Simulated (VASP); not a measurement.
These are PBE GGA, VASP's PBE PAW potentials (set 64) (plane waves; VASP) values and carry that method's errors.

Input for VASP

File KPOINTS:
```
kpoints
0
Gamma
 6 6 1
0 0 0
```

POSCAR:
```
Re16O
1
    5.5447392891     0.0000000000     0.0000000000
    2.7723696446     4.8018848518     0.0000000000
    0.0000000000     0.0000000000    20.8103891829
Re O
16 1
Direct
 -0.1666670000   0.3333330000   0.3383280000
  0.3333330000   0.3333330000   0.3383280000
 -0.1666670000   0.8333330000   0.3383280000
  0.3333330000   0.8333330000   0.3383280000
  0.0000000000   0.0000000000   0.4461090000
  0.5000000000   0.0000000000   0.4461090000
  0.0000000000   0.5000000000   0.4461090000
  0.5000000000   0.5000000000   0.4461090000
 -0.1666670000   0.3333330000   0.5538910000
  0.3333330000   0.3333330000   0.5538910000
 -0.1666670000   0.8333330000   0.5538910000
  0.3333330000   0.8333330000   0.5538910000
  0.0000000000   0.0000000000   0.6616720000
  0.5000000000   0.0000000000   0.6616720000
  0.0000000000   0.5000000000   0.6616720000
  0.5000000000   0.5000000000   0.6616720000
  0.1666670000   0.1666670000   0.7246010000
```

**INCAR**
```
! general
SYSTEM  = Re16O
PREC    = Normal
ENCUT   = 400
LREAL   = .FALSE.   ! projection in real space or not
LASPH   = .TRUE.   ! aspherical one-centre terms

! electronic loop
EDIFF   = 1E-5   ! SCF stop (eV)
NELM    = 100   ! most electronic steps
NELMIN  = 4
ALGO    = Normal
LMAXMIX = 6   ! l cut-off of mixed one-centre charges

! smearing
ISMEAR  = 1   ! Methfessel-Paxton
SIGMA   = 0.1   ! width (eV)

! functional
GGA     = PE

! ions
IBRION  = 2
NSW     = 50
ISIF    = 2   ! forces and stress, cell fixed
EDIFFG  = -0.03   ! ionic stop

! output
LWAVE   = .TRUE.
LCHARG  = .FALSE.

! other
LDIPOL  = .TRUE.
IDIPOL  = 3
DIPOL   = 0.5 0.5 0.5
```

POTCAR, in this order: Re O (PBE.64 set). Program: vasp_std.

Output

**OUTCAR**
```
 ion  position               nearest neighbor table
   1  0.833  0.333  0.338-   5 2.76   8 2.76   7 2.76   4 2.77   4 2.77   3 2.77   3 2.77   2 2.77
                             2 2.77
   2  0.333  0.333  0.338-   6 2.76   7 2.76   8 2.76   3 2.77   3 2.77   4 2.77   4 2.77   1 2.77
                             1 2.77
   3  0.833  0.833  0.338-   7 2.76   6 2.76   5 2.76   2 2.77   2 2.77   1 2.77   1 2.77   4 2.77
                             4 2.77
   4  0.333  0.833  0.338-   8 2.76   5 2.76   6 2.76   1 2.77   1 2.77   2 2.77   2 2.77   3 2.77
                             3 2.77
   5  0.000  0.000  0.446-   1 2.76   4 2.76   3 2.76   9 2.76  12 2.76  11 2.76   8 2.77   8 2.77
                             7 2.77   7 2.77   6 2.77   6 2.77
   6  0.500  0.000  0.446-   2 2.76   3 2.76   4 2.76  10 2.76  11 2.76  12 2.76   7 2.77   7 2.77
                             8 2.77   8 2.77   5 2.77   5 2.77
   7  0.000  0.500  0.446-   3 2.76   2 2.76   1 2.76  11 2.76  10 2.76   9 2.76   6 2.77   6 2.77
                             5 2.77   5 2.77   8 2.77   8 2.77
   8  0.500  0.500  0.446-   4 2.76   1 2.76   2 2.76  12 2.76   9 2.76  10 2.76   5 2.77   5 2.77
                             6 2.77   6 2.77   7 2.77   7 2.77
   9  0.833  0.333  0.554-  13 2.76  16 2.76  15 2.76   5 2.76   8 2.76   7 2.76  12 2.77  12 2.77
                            11 2.77  11 2.77  10 2.77  10 2.77
  10  0.333  0.333  0.554-  14 2.76  15 2.76  16 2.76   6 2.76   7 2.76   8 2.76  11 2.77  11 2.77
                            12 2.77  12 2.77   9 2.77   9 2.77
  11  0.833  0.833  0.554-  15 2.76  14 2.76  13 2.76   7 2.76   6 2.76   5 2.76  10 2.77  10 2.77
                             9 2.77   9 2.77  12 2.77  12 2.77
  12  0.333  0.833  0.554-  16 2.76  13 2.76  14 2.76   8 2.76   5 2.76   6 2.76   9 2.77   9 2.77
                            10 2.77  10 2.77  11 2.77  11 2.77
...
```

OSZICAR:
```
...
DAV:   2    -0.198291762959E+03   -0.77653E-03   -0.52004E-03  1632   0.105E+00    0.165E-01
DAV:   3    -0.198292461538E+03   -0.69858E-03   -0.83422E-03  1752   0.151E+00    0.166E-01
DAV:   4    -0.198291358089E+03    0.11034E-02   -0.35322E-03  1328   0.938E-01    0.560E-02
DAV:   5    -0.198291367400E+03   -0.93112E-05   -0.24606E-04  1080   0.271E-01    0.720E-02
DAV:   6    -0.198291387102E+03   -0.19702E-04   -0.61855E-05   840   0.145E-01    0.687E-02
DAV:   7    -0.198291405007E+03   -0.17904E-04   -0.11195E-04   960   0.780E-02    0.560E-02
DAV:   8    -0.198291374140E+03    0.30867E-04   -0.31452E-05   632   0.144E-01    0.295E-02
DAV:   9    -0.198291370372E+03    0.37676E-05   -0.26361E-05   760   0.590E-02
   5 F= -.19829137E+03 E0= -.19828906E+03  d E =-.412325E-01
       N       E                     dE             d eps       ncg     rms          rms(c)
DAV:   1    -0.198287178384E+03    0.41958E-02   -0.44179E+00  1470   0.959E+00    0.834E-01
DAV:   2    -0.198313588500E+03   -0.26410E-01   -0.22655E-01  1532   0.807E+00    0.159E+00
DAV:   3    -0.198328944370E+03   -0.15356E-01   -0.19705E-01  1760   0.739E+00    0.997E-01
DAV:   4    -0.198305370246E+03    0.23574E-01   -0.10284E-01  1864   0.466E+00    0.740E-01
DAV:   5    -0.198305354897E+03    0.15349E-04   -0.91244E-03  1680   0.132E+00    0.590E-01
DAV:   6    -0.198305546670E+03   -0.19177E-03   -0.35647E-03  1936   0.687E-01    0.418E-01
DAV:   7    -0.198304960351E+03    0.58632E-03   -0.12467E-03  1712   0.582E-01    0.414E-01
DAV:   8    -0.198304887670E+03    0.72681E-04   -0.13771E-03  1936   0.319E-01    0.282E-01
DAV:   9    -0.198304873151E+03    0.14519E-04   -0.12178E-04  1120   0.133E-01    0.263E-01
DAV:  10    -0.198304866069E+03    0.70820E-05   -0.42617E-05   904   0.569E-02
   6 F= -.19830487E+03 E0= -.19830268E+03  d E =-.134957E-01
       N       E                     dE             d eps       ncg     rms          rms(c)
DAV:   1    -0.198304296632E+03    0.57652E-03   -0.34175E-01  1482   0.267E+00    0.224E-01
DAV:   2    -0.198306948837E+03   -0.26522E-02   -0.20483E-02  1584   0.236E+00    0.570E-01
DAV:   3    -0.198305849963E+03    0.10989E-02   -0.76604E-03  1616   0.157E+00    0.280E-01
DAV:   4    -0.198308763641E+03   -0.29137E-02   -0.10908E-02  1880   0.160E+00    0.380E-01
DAV:   5    -0.198305656418E+03    0.31072E-02   -0.82714E-03  1712   0.143E+00    0.237E-01
DAV:   6    -0.198305787736E+03   -0.13132E-03   -0.11132E-03  1848   0.289E-01    0.253E-01
DAV:   7    -0.198305726031E+03    0.61705E-04   -0.31591E-04  1240   0.267E-01    0.179E-01
DAV:   8    -0.198305731853E+03   -0.58213E-05   -0.13815E-04  1024   0.124E-01    0.198E-01
DAV:   9    -0.198305741035E+03   -0.91828E-05   -0.83639E-05  1008   0.701E-02
   7 F= -.19830574E+03 E0= -.19830360E+03  d E =-.143707E-01
       N       E                     dE             d eps       ncg     rms          rms(c)
DAV:   1    -0.198303241254E+03    0.24906E-02   -0.20606E+00  1470   0.658E+00    0.547E-01
DAV:   2    -0.198311290752E+03   -0.80495E-02   -0.86425E-02  1482   0.498E+00    0.876E-01
DAV:   3    -0.198311548527E+03   -0.25778E-03   -0.13105E-02  1672   0.161E+00    0.375E-01
DAV:   4    -0.198316284426E+03   -0.47359E-02   -0.23515E-02  1888   0.237E+00    0.508E-01
DAV:   5    -0.198311050193E+03    0.52342E-02   -0.13829E-02  1800   0.184E+00    0.316E-01
DAV:   6    -0.198311185493E+03   -0.13530E-03   -0.32855E-03  1896   0.706E-01    0.182E-01
DAV:   7    -0.198311237587E+03   -0.52093E-04   -0.12393E-03  1808   0.514E-01    0.180E-01
DAV:   8    -0.198311030255E+03    0.20733E-03   -0.66245E-04  1144   0.425E-01    0.635E-02
DAV:   9    -0.198311048820E+03   -0.18565E-04   -0.32863E-04  1432   0.153E-01    0.636E-02
DAV:  10    -0.198311049149E+03   -0.32949E-06   -0.37075E-05   888   0.896E-02
   8 F= -.19831105E+03 E0= -.19830893E+03  d E =-.530811E-02
       N       E                     dE             d eps       ncg     rms          rms(c)
DAV:   1    -0.198310595942E+03    0.45288E-03   -0.27189E-01  1470   0.238E+00    0.205E-01
DAV:   2    -0.198311899444E+03   -0.13035E-02   -0.12464E-02  1510   0.191E+00    0.373E-01
DAV:   3    -0.198312272956E+03   -0.37351E-03   -0.55982E-03  1682   0.127E+00    0.212E-01
DAV:   4    -0.198312099164E+03    0.17379E-03   -0.56005E-03  1696   0.119E+00    0.202E-01
DAV:   5    -0.198311650921E+03    0.44824E-03   -0.13412E-03  1144   0.601E-01    0.136E-01
DAV:   6    -0.198311723087E+03   -0.72167E-04   -0.93583E-04  1768   0.366E-01    0.651E-02
DAV:   7    -0.198311640923E+03    0.82164E-04   -0.23564E-04  1120   0.290E-01    0.759E-02
DAV:   8    -0.198311649925E+03   -0.90014E-05   -0.79557E-05  1000   0.793E-02
   9 F= -.19831165E+03 E0= -.19830959E+03  d E =-.590889E-02
       N       E                     dE             d eps       ncg     rms          rms(c)
DAV:   1    -0.198311433236E+03    0.20769E-03   -0.63518E-02  1476   0.116E+00    0.116E-01
DAV:   2    -0.198311736344E+03   -0.30311E-03   -0.29586E-03  1526   0.886E-01    0.140E-01
DAV:   3    -0.198312033329E+03   -0.29698E-03   -0.20072E-03  1688   0.759E-01    0.135E-01
DAV:   4    -0.198311671315E+03    0.36201E-03   -0.87644E-04   992   0.499E-01    0.681E-02
DAV:   5    -0.198311698222E+03   -0.26907E-04   -0.98844E-05   816   0.179E-01    0.930E-02
DAV:   6    -0.198311695040E+03    0.31817E-05   -0.64838E-05   832   0.942E-02
  10 F= -.19831170E+03 E0= -.19830964E+03  d E =-.595400E-02
       N       E                     dE             d eps       ncg     rms          rms(c)
DAV:   1    -0.198311618912E+03    0.79310E-04   -0.19432E-02  1482   0.640E-01    0.691E-02
DAV:   2    -0.198311698301E+03   -0.79389E-04   -0.84649E-04  1506   0.475E-01    0.678E-02
DAV:   3    -0.198311689040E+03    0.92606E-05   -0.36196E-05   642   0.171E-01    0.318E-02
DAV:   4    -0.198311710888E+03   -0.21848E-04   -0.86093E-05   688   0.161E-01    0.284E-02
DAV:   5    -0.198311736935E+03   -0.26047E-04   -0.33018E-04   736   0.325E-01    0.378E-02
DAV:   6    -0.198311687702E+03    0.49233E-04   -0.11920E-04   656   0.197E-01    0.840E-03
DAV:   7    -0.198311691717E+03   -0.40154E-05   -0.46021E-05   788   0.398E-02
  11 F= -.19831169E+03 E0= -.19830962E+03  d E =-.595068E-02
       N       E                     dE             d eps       ncg     rms          rms(c)
DAV:   1    -0.198311680777E+03    0.69248E-05   -0.55284E-03  1476   0.380E-01    0.306E-02
DAV:   2    -0.198311715371E+03   -0.34594E-04   -0.22759E-04  1330   0.251E-01    0.566E-02
DAV:   3    -0.198311706414E+03    0.89571E-05   -0.14088E-04   616   0.248E-01    0.194E-02
DAV:   4    -0.198311721075E+03   -0.14662E-04   -0.15375E-04   616   0.230E-01    0.341E-02
DAV:   5    -0.198311696647E+03    0.24429E-04   -0.71716E-05   592   0.149E-01    0.105E-02
DAV:   6    -0.198311697570E+03   -0.92344E-06   -0.93041E-06   580   0.596E-02
  12 F= -.19831170E+03 E0= -.19830962E+03  d E =-.595653E-02
       N       E                     dE             d eps       ncg     rms          rms(c)
DAV:   1    -0.198308106710E+03    0.35899E-02   -0.13290E+00  1470   0.527E+00    0.467E-01
DAV:   2    -0.198314375136E+03   -0.62684E-02   -0.59058E-02  1470   0.404E+00    0.703E-01
DAV:   3    -0.198319196582E+03   -0.48214E-02   -0.39495E-02  1752   0.335E+00    0.561E-01
DAV:   4    -0.198313372276E+03    0.58243E-02   -0.21320E-02  1832   0.225E+00    0.375E-01
DAV:   5    -0.198313467104E+03   -0.94829E-04   -0.21299E-03  1768   0.617E-01    0.357E-01
DAV:   6    -0.198313644718E+03   -0.17761E-03   -0.11697E-03  1840   0.424E-01    0.280E-01
DAV:   7    -0.198313305131E+03    0.33959E-03   -0.81100E-04  1432   0.405E-01    0.236E-01
DAV:   8    -0.198313306280E+03   -0.11491E-05   -0.59730E-04  1744   0.180E-01    0.198E-01
DAV:   9    -0.198313298003E+03    0.82768E-05   -0.22142E-05   784   0.943E-02
  13 F= -.19831330E+03 E0= -.19831088E+03  d E =-.160043E-02
```

**OUTCAR**
```
------------------------ aborting loop because EDIFF is reached ----------------------------------------
  FORCE on cell =-STRESS in cart. coord.  units (eV):
  Direction    XX          YY          ZZ          XY          YZ          ZX
  --------------------------------------------------------------------------------------
  Total       -8.9706910     -8.9706902     -0.7080584     -0.0000000      0.0000000      0.0000000
  in kB      -25.9396079    -25.9396054     -2.0474183     -0.0000000      0.0000000      0.0000000
  external PRESSURE =     -17.9755439 kB  Pullay stress =       0.0000000 kB
  volume of cell :      554.08
      direct lattice vectors                 reciprocal lattice vectors
     5.544739289  0.000000000  0.000000000     0.180351131 -0.104125779  0.000000000
     2.772369645  4.801884852  0.000000000     0.000000000  0.208251558  0.000000000
     0.000000000  0.000000000 20.810389183     0.000000000  0.000000000  0.048052922
 POSITION                                       TOTAL-FORCE (eV/Angst)
 -----------------------------------------------------------------------------------
      5.54532      1.60029      7.12869         0.000319     -0.000184     -0.006378
      2.77178      1.60029      7.12869        -0.000319     -0.000184     -0.006378
      6.93092      4.00157      7.14448         0.000000     -0.000000     -0.026037
      4.15855      4.00225      7.12869         0.000000      0.000369     -0.006378
      0.00300      0.00173      9.23514        -0.010206     -0.005892     -0.003770
      2.76937      0.00173      9.23514         0.010206     -0.005892     -0.003770
      1.38618      2.39748      9.23514         0.000000      0.011785     -0.003770
      4.15855      2.40094      9.23000         0.000000     -0.000000      0.004594
      5.54935      1.59797     11.58695        -0.008706      0.005026      0.025681
      2.76776      1.59797     11.58695         0.008706      0.005026      0.025681
      6.93092      4.00157     11.51195         0.000000     -0.000000     -0.017639
      4.15855      4.00689     11.58695        -0.000000     -0.010053      0.025681
      8.28055      4.78078     13.74205        -0.009251     -0.005341      0.002759
      5.58130      4.78078     13.74205         0.009251     -0.005341      0.002759
      6.93092      2.44316     13.74205         0.000000      0.010682      0.002759
      4.15855      2.40094     13.60524         0.000000     -0.000000     -0.007608
      1.38619      0.80032     14.99216         0.000000     -0.000000     -0.008186
 -----------------------------------------------------------------------------------
    total drift:                                0.001959      0.001129      0.016015
  FREE ENERGIE OF THE ION-ELECTRON SYSTEM (eV)
  ---------------------------------------------------
  free  energy   TOTEN  =      -198.3132980035 eV

  energy  without entropy=     -198.3060522892  energy(sigma->0) =     -198.31088277

 reached required accuracy - stopping structural energy minimisation
```
(Selected blocks of OUTCAR.)

### CONTCAR
```
Re16O
   1.00000000000000
     5.5447392890999998    0.0000000000000000    0.0000000000000000
     2.7723696445999999    4.8018848517999997    0.0000000000000000
     0.0000000000000000    0.0000000000000000   20.8103891828999998
  Re              O
    16     1
Direct
     0.8334740676530409    0.3332624661734844    0.3425544654455995
     0.3332624661734844    0.3332624661734844    0.3425544654455995
     0.8333330000000032    0.8333330000000032    0.3433133510640031
     0.3332624661734844    0.8334740676530409    0.3425544654455995
     0.0003609741890016    0.0003609741890016    0.4437754543148790
     0.4992780516219968    0.0003609741890016    0.4437754543148790
     0.0003609741890016    0.4992780516219968    0.4437754543148790
     0.5000000000000000    0.5000000000000000    0.4435285574041497
     0.8344415658631721    0.3327787170684188    0.5567870037440931
     0.3327787170684188    0.3327787170684188    0.5567870037440931
     0.8333330000000032    0.8333330000000032    0.5531826106598520
     0.3327787170684188    0.8344415658631721    0.5567870037440931
     0.9956041057223518    0.9956041057223518    0.6603456577779422
     0.5087917885552965    0.9956041057223518    0.6603456577779422
     0.9956041057223518    0.5087917885552965    0.6603456577779422
     0.5000000000000000    0.5000000000000000    0.6537716270217117
     0.1666669999999968    0.1666669999999968    0.7204171100027417
```

At this cut-off the stress carries a Pulay error, which pulls relaxed volumes low.

The cell is a thin slab with vacuum, built from Re (hcp): (001) face, O adsorbed.
